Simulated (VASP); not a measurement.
# LuSb (rocksalt type) (Fm-3m) in VASP: a series of runs, part 2 of 2

VASP 6.6.1. The steps go on from the part before.

## 4. Single point, PBEsol (volume scaled by 0.52)

INCAR

```
SYSTEM = LuSb
  PREC = Accurate
  ENCUT = 520
  EDIFF = 1E-6
  ISMEAR = -1
  SIGMA = 0.1
  LREAL = .False.
  LASPH = .True.
  NELM = 60
  ALGO = Normal
  ISIF = 2
  LWAVE = .False.
  LCHARG = .True.
  GGA = PS
  LELF = .True.
  LVHAR = .True.
  NBANDS = 22
```

KPOINTS

```
regular mesh
0
Gamma
  12 12 12
  0 0 0
```

POSCAR

```
LuSb
1.0
    0.0000000000      2.4109820719      2.4109820719
    2.4109820719      0.0000000000      2.4109820719
    2.4109820719      2.4109820719      0.0000000000
Lu Sb
1 1
Direct
    0.0000000000      0.0000000000      0.0000000000
    0.5000000000      0.5000000000      0.5000000000
```

Potentials or basis: VASP PAW PBE potentials, release 64 (Lu, Sb).

Started as:

```
> cat potpaw_PBE.64/Lu/POTCAR potpaw_PBE.64/Sb/POTCAR > POTCAR
> mpirun -np 1 vasp_std > vasp.out
```

OUTCAR:

```text
SYSTEM = LuSb
   PREC = Accurate
   ENCUT = 520
   EDIFF = 1E-6
   ISMEAR = -1
   LREAL = .False.
   LASPH = .True.
   NELM = 60
   ISIF = 2
   GGA = PS

 ion  position               nearest neighbor table
   1  0.000  0.000  0.000-   2 2.41   2 2.41   2 2.41   2 2.41   2 2.41   2 2.41
   2  0.500  0.500  0.500-   1 2.41   1 2.41   1 2.41   1 2.41   1 2.41   1 2.41

  LATTYP: Found a face centered cubic cell.
 ALAT       =     4.8219641438

  Lattice vectors:

[... 188 lines left out ...]
      2     -14.4864      2.00000
      3     -14.4864      2.00000
      4     -14.4864      2.00000
      5      -2.2668      2.00000
      6       6.9580      2.00000
[... 589 lines left out ...]
     21      21.9567      0.00000
     22      25.9673      0.00000

 [... further k-points ...]
[... 5 lines left out ...]
  --------------------------------------------------------------------------------------
  -------------------------------------------------------------------------------------
  Total       28.4661208     28.4661208     28.4661208      0.0000000      0.0000000     -0.0000000
  in kB     1627.1475293   1627.1475293   1627.1475293      0.0000000      0.0000000     -0.0000000
  external PRESSURE =    1627.1475293 kB  Pullay stress =       0.0000000 kB

 VOLUME and BASIS-vectors are now :
 -----------------------------------------------------------------------------
  energy-cutoff  :      520.00
  volume of cell :       28.03
      direct lattice vectors                 reciprocal lattice vectors
     0.000000000  2.410982072  2.410982072    -0.207384371  0.207384371  0.207384371
     2.410982072  0.000000000  2.410982072     0.207384371 -0.207384371  0.207384371
     2.410982072  2.410982072  0.000000000     0.207384371  0.207384371 -0.207384371

 POSITION                                       TOTAL-FORCE (eV/Angst)
 -----------------------------------------------------------------------------------
      0.00000      0.00000      0.00000        -0.000000      0.000000      0.000000
      2.41098      2.41098      2.41098         0.000000      0.000000     -0.000000
 -----------------------------------------------------------------------------------
    total drift:                               -0.000000     -0.000000      0.000000

  FREE ENERGIE OF THE ION-ELECTRON SYSTEM (eV)
  ---------------------------------------------------
  free  energy   TOTEN  =        -3.9210516457 eV

  energy  without entropy=       -3.9078354383  energy(sigma->0) =       -3.91444354
```

Wall time 32 s (1 thread of Intel Xeon Platinum 8488C (Sapphire Rapids), shared host); peak memory 0.2 GiB.

Results:

```yaml
Free_energy: -3.9211 eV
Pressure: 162.7 GPa
Band_gap_on_the_k_mesh: zero (band 15 reaches 12.79 eV, above the bottom of band 16 at 11.61 eV)
```

Levels at points of the mesh, in eV from the Fermi level:
```tsv
k point	band 11	band 12	band 13	band 14	band 15	band 16	band 17	band 18	band 19	band 20
(0.00, 0.00, 0.00)	-4.78	-4.78	0.08	0.08	0.08	2.50	2.50	3.79	3.79	3.79
(0.50, 0.00, 0.00)	-4.83	-4.77	-4.72	-3.80	-3.80	4.03	4.03	5.10	5.38	9.63
(0.50, 0.50, 0.00)	-4.89	-4.78	-3.77	-3.32	0.73	0.73	4.60	6.06	6.06	6.16
```

Caveat: the PAW data sets were made with another functional, which shifts forces and pressure a little; spin-orbit coupling is left out, which moves the levels of the heavy elements.

## 5. Single point, PBEsol (volume scaled by 0.52)

INCAR

```
PREC = Accurate
ENCUT = 520
EDIFF = 1E-7
ISMEAR = -1
SIGMA = 0.1
LREAL = F
LASPH = T
NELM = 80
ALGO = Normal
ISIF = 2
LWAVE = F
LCHARG = T
GGA = PS
LELF = T
LVHAR = T
NBANDS = 22
```

KPOINTS

```
Automatic mesh
0
Gamma
  12 12 12
```

POSCAR is that of step 4.

Potentials or basis: VASP PAW PBE potentials, release 64 (Lu, Sb).

Started as:

```
> cat potpaw_PBE.64/Lu/POTCAR potpaw_PBE.64/Sb/POTCAR > POTCAR
> mpirun -np 1 vasp_std > vasp.out
```

OUTCAR:

```text
PREC = Accurate
   ENCUT = 520
   EDIFF = 1E-7
   ISMEAR = -1
   LREAL = F
   LASPH = T
   NELM = 80
   ISIF = 2
   GGA = PS

 ion  position               nearest neighbor table
   1  0.000  0.000  0.000-   2 2.41   2 2.41   2 2.41   2 2.41   2 2.41   2 2.41
   2  0.500  0.500  0.500-   1 2.41   1 2.41   1 2.41   1 2.41   1 2.41   1 2.41

  LATTYP: Found a face centered cubic cell.
 ALAT       =     4.8219641438

  Lattice vectors:

 A1 = (   0.0000000000,   2.4109820719,   2.4109820719)
 A2 = (   2.4109820719,   0.0000000000,   2.4109820719)
 A3 = (   2.4109820719,   2.4109820719,   0.0000000000)

Analysis of symmetry for initial positions (statically):
=====================================================================
 Subroutine PRICEL returns:
 Original cell was already a primitive cell.

 Routine SETGRP: Setting up the symmetry group for a
 face centered cubic supercell.

 Subroutine GETGRP returns: Found 48 space group operations
 (whereof 48 operations were pure point group operations)
 out of a pool of 48 trial point group operations.

The static configuration has the point symmetry O_h .

Analysis of symmetry for dynamics (positions and initial velocities):
=====================================================================
 Subroutine PRICEL returns:
 Original cell was already a primitive cell.

 Routine SETGRP: Setting up the symmetry group for a
 face centered cubic supercell.

 Subroutine GETGRP returns: Found 48 space group operations
 (whereof 48 operations were pure point group operations)
 out of a pool of 48 trial point group operations.

The dynamic configuration has the point symmetry O_h .

 Subroutine INISYM returns: Found 48 space group operations
 (whereof 48 operations are pure point group operations),
 and found     1 'primitive' translations

----------------------------------------------------------------------------------------

[... 101 lines left out ...]
   TEBEG  =    0.0;   TEEND  =   0.0 temperature during run
   PSTRESS=    0.0 pullay stress
   NELECT =      30.0000    total number of electrons
   NUPDOWN=      -1.0000    fix difference up-down
   EMIN   =  10.00;   EMAX   =-10.00  energy-range for DOS
   EFERMI =   0.00;   METHOD = LEGACY
   ISMEAR =    -1;   SIGMA  =   0.10  broadening in eV -4-tet -1-fermi 0-gaus
   EFERMI_NEDOS =   21; number of points for ismear=-14 and -15
   IALGO  =     38    algorithm
   IMIX   =      4    mixing-type and parameters
     AMIX     =   0.40;   BMIX     =  1.00
     AMIX_MAG =   1.60;   BMIX_MAG =  1.00
  volume/ion in A,a.u.               =      14.01        94.58
  Fermi-wavevector in a.u.,A,eV,Ry     =   1.674601  3.164536 38.154648  2.804288
  Thomas-Fermi vector in A             =   2.759367
   LORBIT       =      0    0 simple, 1 ext, 2 COOP (PROOUT), +10 PAW based schemes
   GGA     = PS    functional components
   LHFCALC =     F    Hartree Fock is set to
   AEXX    =    0.0000 exact exchange contribution
   IVDW    =     0    specifies the selected vdW correction
   LEPSILON=     F    determine dielectric tensor
   LRPA    =     F    only Hartree local field effects (RPA)
 non-spin polarized calculation
  energy-cutoff  :      520.00
  volume of cell :       28.03
 maximum number of plane-waves:       769
 NGX is ok and might be reduce to    28
   NGX = 13   NGY = 13   NGZ = 13

 number of electron      30.0000005 magnetization

 Free energy of the ion-electron system (eV)
  ---------------------------------------------------
  ext. energy  EPLUGINS =         0.00000000
  ---------------------------------------------------
  free energy    TOTEN  =        -3.92105168 eV

  energy without entropy =       -3.90783555  energy(sigma->0) =       -3.91444361

 E-fermi :  12.0615     XC(G=0): -14.1530

 val. band max:       12.0608130203   @ k =   0.0833   0.0000   0.0000
 cond. band min:      12.1393464674   @ k =   0.0000   0.0000   0.0000
 fundamental gap:      0.0785334471
 Fermi energy:        12.0615197867

 k-point     1 :       0.0000    0.0000    0.0000
  band No.  band energies     occupation
      1     -43.6063      2.00000
      2     -14.4862      2.00000
      3     -14.4862      2.00000
      4     -14.4862      2.00000
      5      -2.2669      2.00000
      6       6.9580      2.00000
[... 589 lines left out ...]
     21      21.9566      0.00000
     22      25.9671      0.00000

 [... further k-points ...]
[... 5 lines left out ...]
  --------------------------------------------------------------------------------------
  -------------------------------------------------------------------------------------
  Total       28.4932181     28.4932181     28.4932181     -0.0000000      0.0000000     -0.0000000
  in kB     1628.6964386   1628.6964386   1628.6964386     -0.0000000      0.0000000     -0.0000000
  external PRESSURE =    1628.6964386 kB  Pullay stress =       0.0000000 kB

 VOLUME and BASIS-vectors are now :
 -----------------------------------------------------------------------------
  energy-cutoff  :      520.00
  volume of cell :       28.03
      direct lattice vectors                 reciprocal lattice vectors
     0.000000000  2.410982072  2.410982072    -0.207384371  0.207384371  0.207384371
     2.410982072  0.000000000  2.410982072     0.207384371 -0.207384371  0.207384371
     2.410982072  2.410982072  0.000000000     0.207384371  0.207384371 -0.207384371

 POSITION                                       TOTAL-FORCE (eV/Angst)
 -----------------------------------------------------------------------------------
      0.00000      0.00000      0.00000        -0.000000     -0.000000     -0.000000
      2.41098      2.41098      2.41098         0.000000      0.000000      0.000000
 -----------------------------------------------------------------------------------
    total drift:                               -0.000000     -0.000000      0.000000

  FREE ENERGIE OF THE ION-ELECTRON SYSTEM (eV)
  ---------------------------------------------------
  free  energy   TOTEN  =        -3.9210516782 eV

  energy  without entropy=       -3.9078355486  energy(sigma->0) =       -3.91444361
```

stdout:

```text
POSCAR found type information on POSCAR LuSb
 POSCAR found :  2 types and       2 ions
 scaLAPACK will be used
 -----------------------------------------------------------------------------
|                                                                             |
|                                                                             |
|     You enforced a specific xc type in the INCAR file but a different       |
|     I HOPE YOU KNOW WHAT YOU ARE DOING!                                     |
|                                                                             |
 -----------------------------------------------------------------------------

 LDA part: xc-table for (Slater+PW92), standard interpolation
 POSCAR, INCAR and KPOINTS ok, starting setup
 FFT: planning ... GRIDC
 FFT: planning ... GRID_SOFT
 FFT: planning ... GRID
 WAVECAR not read
 entering main loop
```

It took 35 s on 1 thread of Intel Xeon Platinum 8488C (Sapphire Rapids), shared host; peak memory 0.2 GiB.

Results:

* Free energy: -3.9211 eV
* Pressure: 162.9 GPa
* Band gap on the k mesh: zero (band 15 reaches 12.79 eV, above the bottom of band 16 at 11.61 eV)

Caveat: the PAW data sets were made with another functional, which shifts forces and pressure a little; spin-orbit coupling is left out, which moves the levels of the heavy elements.
